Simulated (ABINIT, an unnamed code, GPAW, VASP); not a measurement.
# Code comparison for LaCu₂ (P6/mmm, 3 atoms in the cell)

Self-consistent single point.

```
LaCu2
1.0
    4.30029     0.00000     0.00000
   -2.15015     3.72416     0.00000
    0.00000     0.00000     3.85096
La Cu
1 2
Direct
  0.00000   0.00000   0.00000
  0.33333   0.66667   0.50000
  0.66667   0.33333   0.50000
```

Shared settings, as the unnamed code writes them: kpoints.mp_grid.grid = 5 5 5; scf.occupations.method = fermi_dirac; scf.occupations.width = 0.05 eV. Potentials and cutoffs stand in the table.

```tsv
code	model	pressure (GPa)	cutoff
unnamed code	LDA (PW92), PAW files made with PBE	-5.58	default
GPAW	LDA (Perdew-Wang 92), GPAW PAW datasets LDA (gpaw-data 1.0.1)	-5.41	850 eV
ABINIT	LDA (PW92), PAW (JTH v2.0 LDA PAW)	-5.64	30 Ha
VASP	LDA (PZ), VASP's LDA PAW potentials (set 64)	-6.57	300 eV
```

On the unnamed code's run: spin polarisation is off.

The spread over the programs that give each value: pressure within 1.16 GPa.

The unnamed code's pressure is given at a fixed set of plane waves, as the other plane-wave codes print theirs; with its correction for the finite basis it is -5.54 GPa. The same LDA comes in different parametrisations, which differ slightly.

On the base mesh (9 9 9) the same programs gave: the unnamed code pressure -5.39 GPa; ABINIT pressure -5.43 GPa; GPAW pressure -5.21 GPa; VASP pressure -6.42 GPa.

VASP's run is marked for a possible Pulay error in its stress at this cutoff; no cutoff test was made.

The starting cell comes from a database of computed structures (which also holds hypothetical and non-ambient phases and stackings), without a prior relaxation at this level.

Left out of this page: Quantum ESPRESSO and Elk (not drawn, or without a comparable value).

Keys are those of the unnamed code.
